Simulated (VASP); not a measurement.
# AcRuC2 (Amm2) in VASP: relaxation of shape and atoms at fixed volume with PBEsol

Aim: the relaxation of shape and atoms at fixed volume of AcRuC2 with PBEsol.

All numbers are computed with VASP 6.6.1; they aren't measurements. Logs are shortened: lines on timing, memory, paths and dates and some standing lists are left out, and cuts for length are marked.

## Step 1: The crystal as given

The structure is orthorhombic, space group Amm2 (No. 38). Conventional cell: a = 4.425 Å, b = 4.769 Å, c = 6.314 Å, α = 90.00°, β = 90.00°, γ = 90.00°. Ac (site symmetry mm2) has 8 C at 2.97 to 3.08 Å and 6 Ru at 3.26 to 3.34 Å as nearest neighbours. Ru (site symmetry mm2) is surrounded by 4 C at 2.02 to 2.17 Å. C (site symmetry m) has 1 C at 1.37 Å as nearest neighbours.

The cell comes from a database or a generator and needn't be the stable form of this composition.

## Step 2: Relaxation of shape and atoms at fixed volume, PBEsol

INCAR

```
  ALGO = Normal
  EDIFF = 1E-7
  EDIFFG = -0.04
  ENCUT = 600
  GGA = PS
  IBRION = 2
  ISIF = 4
  ISMEAR = 0
  LASPH = T
  LCHARG = F
  LREAL = F
  LWAVE = F
  NELM = 100
  NSW = 60
  PREC = Accurate
  SIGMA = 0.05
```

KPOINTS

```
k-points
0
Gamma
  4 6 6
```

POSCAR

```
AcRuC2
1.0
    4.4251864440      0.0000000000      0.0000000000
    0.0000000000      2.3844519666      3.1569105712
    0.0000000000     -2.3844519666      3.1569105712
Ac Ru C
1 1 2
Direct
    0.0000000000      0.0036524032      0.0036524032
    0.5000000000      0.3820307835      0.3820307835
    0.5000000000      0.5649271365      0.8521896768
    0.5000000000      0.8521896768      0.5649271365
```

Potentials or basis: VASP PAW PBE potentials, release 64 (Ac, Ru_pv, C).

On the command line:

```sh
cat potpaw_PBE.64/Ac/POTCAR potpaw_PBE.64/Ru_pv/POTCAR potpaw_PBE.64/C/POTCAR > POTCAR
mpirun -np 1 vasp_std > vasp.out
```

OUTCAR:

```text
EDIFF = 1E-7
   EDIFFG = -0.04
   ENCUT = 600
   GGA = PS
   IBRION = 2
   ISIF = 4
   ISMEAR = 0
   LASPH = T
   LREAL = F
   NELM = 100
   NSW = 60
   PREC = Accurate

 ion  position               nearest neighbor table
   1  0.000  0.004  0.004-   2 3.26   2 3.26   2 3.34   2 3.34   2 3.34   2 3.34
   2  0.500  0.382  0.382-   3 2.02   4 2.02   3 2.17   4 2.17   1 3.26   1 3.26   1 3.34   1 3.34
                             1 3.34   1 3.34
   3  0.500  0.565  0.852-   4 1.37   2 2.02   2 2.17
   4  0.500  0.852  0.565-   3 1.37   2 2.02   2 2.17

  LATTYP: Found a base centered orthorhombic cell.
 ALAT       =     4.7689039332
 B/A-ratio  =     1.3239564543
 C/A-ratio  =     0.9279252646

  Lattice vectors:

 A1 = (   0.0000000000,   2.3844519666,  -3.1569105712)
 A2 = (   0.0000000000,   2.3844519666,   3.1569105712)
 A3 = (   4.4251864440,   0.0000000000,   0.0000000000)

Analysis of symmetry for initial positions (statically):
=====================================================================
 Subroutine PRICEL returns:
 Original cell was already a primitive cell.

 Routine SETGRP: Setting up the symmetry group for a
 base centered orthorhombic supercell.

 Subroutine GETGRP returns: Found  4 space group operations
 (whereof  4 operations were pure point group operations)
 out of a pool of  8 trial point group operations.

The static configuration has the point symmetry C_2v.

Analysis of symmetry for dynamics (positions and initial velocities):
=====================================================================
 Subroutine PRICEL returns:
 Original cell was already a primitive cell.

 Routine SETGRP: Setting up the symmetry group for a
 base centered orthorhombic supercell.

 Subroutine GETGRP returns: Found  4 space group operations
 (whereof  4 operations were pure point group operations)
 out of a pool of  8 trial point group operations.

The dynamic configuration has the point symmetry C_2v.

 Subroutine INISYM returns: Found  4 space group operations
 (whereof  4 operations are pure point group operations),
 and found     1 'primitive' translations

----------------------------------------------------------------------------------------

                                     Primitive cell

  volume of cell :      66.6212
[... 100 lines left out ...]
   ISYM   =      2    0-nonsym 1-usesym 2-fastsym
   POTIM  = 0.5000    time-step for ionic-motion
   TEBEG  =    0.0;   TEEND  =   0.0 temperature during run
   PSTRESS=    0.0 pullay stress
   NELECT =      33.0000    total number of electrons
   NUPDOWN=      -1.0000    fix difference up-down
   EMIN   =  10.00;   EMAX   =-10.00  energy-range for DOS
   EFERMI =   0.00;   METHOD = LEGACY
   ISMEAR =     0;   SIGMA  =   0.05  broadening in eV -4-tet -1-fermi 0-gaus
   EFERMI_NEDOS =   21; number of points for ismear=-14 and -15
   IALGO  =     38    algorithm
   IMIX   =      4    mixing-type and parameters
     AMIX     =   0.40;   BMIX     =  1.00
     AMIX_MAG =   1.60;   BMIX_MAG =  1.00
  volume/ion in A,a.u.               =      16.66       112.40
  Fermi-wavevector in a.u.,A,eV,Ry     =   1.295315  2.447790 22.828406  1.677840
  Thomas-Fermi vector in A             =   2.426842
   LORBIT       =      0    0 simple, 1 ext, 2 COOP (PROOUT), +10 PAW based schemes
   GGA     = PS    functional components
   LHFCALC =     F    Hartree Fock is set to
   AEXX    =    0.0000 exact exchange contribution
   IVDW    =     0    specifies the selected vdW correction
   LEPSILON=     F    determine dielectric tensor
   LRPA    =     F    only Hartree local field effects (RPA)
 conjugate gradient relaxation of ions
 non-spin polarized calculation
 Gauss-broadening in eV      SIGMA  =   0.05
  energy-cutoff  :      600.00
  volume of cell :       66.62
 maximum number of plane-waves:      2246
 NGX is ok and might be reduce to    36
   NGX = 17   NGY = 15   NGZ = 15

--------------------------------------- Ionic step        1  -------------------------------------------

 number of electron      33.0000001 magnetization

 Free energy of the ion-electron system (eV)
  ---------------------------------------------------
  ext. energy  EPLUGINS =         0.00000000
  ---------------------------------------------------
  free energy    TOTEN  =       -34.21371546 eV

  energy without entropy =      -34.21074536  energy(sigma->0) =      -34.21223041

------------------------ aborting loop because EDIFF is reached ----------------------------------------

  FORCE on cell =-STRESS in cart. coord.  units (eV):
  Direction    XX          YY          ZZ          XY          YZ          ZX
  --------------------------------------------------------------------------------------
  -------------------------------------------------------------------------------------
  Total       -3.3002917     -0.9831396     -2.3685984      0.0000000      0.0000000      0.0000000
  in kB      -79.3689231    -23.6435867    -56.9625725      0.0000000      0.0000000      0.0000000
  external PRESSURE =     -53.3250274 kB  Pullay stress =       0.0000000 kB
[... 253 lines left out ...]
--------------------------------------- Ionic step        8  -------------------------------------------

 number of electron      33.0000002 magnetization

 Free energy of the ion-electron system (eV)
  ---------------------------------------------------
  ext. energy  EPLUGINS =         0.00000000
  ---------------------------------------------------
  free energy    TOTEN  =       -34.23246656 eV

  energy without entropy =      -34.23005534  energy(sigma->0) =      -34.23126095

 E-fermi :   8.1072     XC(G=0): -11.4060

 val. band max:        8.0987537792   @ k =   0.2500  -0.3333   0.1667
 cond. band min:       8.1485905965   @ k =   0.5000  -0.1667   0.1667
 fundamental gap:      0.0498368173
 Fermi energy:         8.1072310228

 k-point     1 :       0.0000    0.0000    0.0000
  band No.  band energies     occupation
      1     -34.6100      2.00000
      2     -34.5526      2.00000
      3     -34.1752      2.00000
      4     -26.8627      2.00000
      5      -7.0798      2.00000
      6      -6.6972      2.00000
[... 541 lines left out ...]
     19      10.9091      0.00000
     20      11.5943      0.00000

 [... further k-points ...]

------------------------ aborting loop because EDIFF is reached ----------------------------------------

  FORCE on cell =-STRESS in cart. coord.  units (eV):
  Direction    XX          YY          ZZ          XY          YZ          ZX
  --------------------------------------------------------------------------------------
  -------------------------------------------------------------------------------------
  Total       -2.8516742     -2.9650915     -2.7743343      0.0000000      0.0000000      0.0000000
  in kB      -68.5800916    -71.3076707    -66.7201407      0.0000000      0.0000000      0.0000000
  external PRESSURE =     -68.8693010 kB  Pullay stress =       0.0000000 kB
[... 19 lines left out ...]
  FREE ENERGIE OF THE ION-ELECTRON SYSTEM (eV)
  ---------------------------------------------------
  free  energy   TOTEN  =       -34.2324665628 eV

  energy  without entropy=      -34.2300553362  energy(sigma->0) =      -34.23126095

 reached required accuracy - stopping structural energy minimisation
```

CONTCAR:

```text
AcRuC2
   1.00000000000000
     4.3694447525515443    0.0000000000000000    0.0000000000000000
     0.0000000000000000    2.4068271055208688    3.1674610611615197
     0.0000000000000000   -2.4068271055208688    3.1674610611615197
  Ac              Ru              C
     1     1     2
Direct
     0.0000000000000000    0.0034153732646778    0.0034153732646778
     0.5000000000000000    0.3847604417016364    0.3847604417016364
     0.5000000000000000    0.5621465673816899    0.8524776176520006
     0.5000000000000000    0.8524776176520006    0.5621465673816899

  0.00000000E+00  0.00000000E+00  0.00000000E+00
  0.00000000E+00  0.00000000E+00  0.00000000E+00
  0.00000000E+00  0.00000000E+00  0.00000000E+00
  0.00000000E+00  0.00000000E+00  0.00000000E+00
```

Run time: 4.4 min. Hardware: 1 thread of Intel Xeon Platinum 8488C (Sapphire Rapids), shared host; peak memory 0.26 GiB.

What came out:

```
Free energy                  : -34.2325 eV
Energy gained by relaxing    : 4.7 meV/atom
Ionic steps                  : 8
Pressure after relaxing      : -6.9 GPa
Largest force after relaxing : 0.032 eV/Å
Band gap on the k mesh       : none (metal or under the smearing width)
```

Forces on the atoms (eV/Å):
```
Ac   0.000  0.000  0.014
Ru   0.000  0.000  0.014
C    0.000 -0.029 -0.014
C    0.000  0.029 -0.014
```

Step by step:
```
step  energy change (eV)  largest force (eV/Å)  pressure (GPa)  volume (Å³)
   1              0.0000                0.7445           -5.33        66.62
   2              0.0470                1.7499           -8.36        66.62
   3             -0.0121                0.2193           -6.40        66.62
   4             -0.0122                0.2134           -6.38        66.62
   5             -0.0174                0.1171           -6.73        66.62
   6             -0.0181                0.0480           -6.89        66.62
   7             -0.0181                0.0534           -6.86        66.62
   8             -0.0188                0.0325           -6.89        66.62
```

Final structure:
```cif
data_structure
_symmetry_space_group_name_H-M 'P 1'
_symmetry_Int_Tables_number 1
_cell_length_a 4.3694
_cell_length_b 3.9781
_cell_length_c 3.9781
_cell_angle_alpha 74.460
_cell_angle_beta 90.000
_cell_angle_gamma 90.000
_cell_volume 66.62
loop_
_atom_site_label
_atom_site_type_symbol
_atom_site_fract_x
_atom_site_fract_y
_atom_site_fract_z
_atom_site_occupancy
Ac1 Ac 0.00000 0.00342 0.00342 1
Ru1 Ru 0.50000 0.38476 0.38476 1
C1 C 0.50000 0.56215 0.85248 1
C2 C 0.50000 0.85248 0.56215 1
```

Levels at points of the mesh, in eV from the Fermi level:
| k point | band 12 | band 13 | band 14 | band 15 | band 16 | band 17 | band 18 | band 19 | band 20 |
| --- | --- | --- | --- | --- | --- | --- | --- | --- | --- |
| (0.00, 0.00, 0.00) | -3.74 | -3.43 | -2.27 | -1.60 | -0.81 | 0.94 | 1.27 | 1.56 | 1.96 |
| (0.50, 0.00, 0.00) | -5.00 | -2.79 | -1.91 | -1.30 | -0.97 | 0.51 | 0.61 | 1.39 | 2.92 |
| (0.00, 0.50, 0.00) | -4.57 | -3.04 | -2.18 | -2.05 | -1.13 | 0.29 | 1.06 | 1.48 | 3.52 |
| (0.50, 0.50, 0.00) | -4.38 | -3.20 | -1.86 | -1.28 | -1.20 | 0.12 | 0.27 | 2.75 | 3.58 |
| (0.00, 0.50, 0.50) | -4.80 | -3.46 | -2.80 | -2.78 | -1.23 | 0.24 | 2.36 | 2.96 | 3.09 |
| (0.50, 0.50, 0.50) | -3.78 | -3.00 | -2.36 | -1.24 | -1.07 | -0.67 | 0.12 | 3.23 | 3.59 |

Caveat: the PAW data sets were made with another functional, which shifts forces and pressure a little; spin-orbit coupling is left out, which moves the levels of the heavy elements.
